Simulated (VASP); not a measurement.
The input files of a VASP run:

### POSCAR
```
AlB2
2.9978240
  0.5000000987  -0.8660254215   0.0000000000
  0.5000000987   0.8660254215   0.0000000000
  0.0000000000   0.0000000000   1.0911601537
Al B
1 2
Cartesian
  0.0000000000   0.0000000000   1.0911601537
  0.5000000987   0.2886757178   0.5455800768
  0.5000000987  -0.2886757178   0.5455800768
```

**INCAR**
```
ALGO  =  Normal
EDIFF  =  1E-7
ENCUT  =  600
GGA  =  PS
ISIF  =  2
ISMEAR  =  1
LASPH  =  .TRUE.
LCHARG  =  .FALSE.
LREAL  =  .FALSE.
LWAVE  =  .FALSE.
NELM  =  100
PREC  =  Accurate
SIGMA  =  0.1
SYSTEM  =  AlB2
```

File KPOINTS:
```
K-points
0
Gamma
  12 12 10
```

POTCAR, in this order: Al B (PBE.64 set). Program: vasp_std.

Question: Write an equivalent input for the unnamed code.

Answer: One equivalent input (not run):
Unnamed-code input:
```yaml
crystal:
  lattice:
    - [1.4989123, -2.5961918, 0.0000000]
    - [1.4989123, 2.5961918, 0.0000000]
    - [0.0000000, 0.0000000, 3.2711061]
  atoms:
    - { symbol: Al, position: [0.0000000, 0.0000000, 1.0000000] }
    - { symbol: B, position: [0.3333330, 0.6666670, 0.5000000] }
    - { symbol: B, position: [0.6666670, 0.3333330, 0.5000000] }
kpoints:
  mp_grid: { grid: [12, 12, 10] }
hamiltonian:
  xc: pbesol
  pseudopotentials: { kind: paw }
scf:
  occupations: { method: methfessel_paxton, width: 0.1 }
  max_iter: 100
output: { forces: true, stress: true, eigenvalues: true }
```
The two are equivalent in intent, not identical: each code has its own PAW files, so the cut-off isn't converted (ENCUT is set for VASP's; basis.ecutwfc is left out, and the unnamed code then takes the one that its files recommend); the unnamed code stops its SCF on the density residual and VASP on the energy change (EDIFF).

The compound is AlB2 in the AlB2 type structure. It was relaxed first.
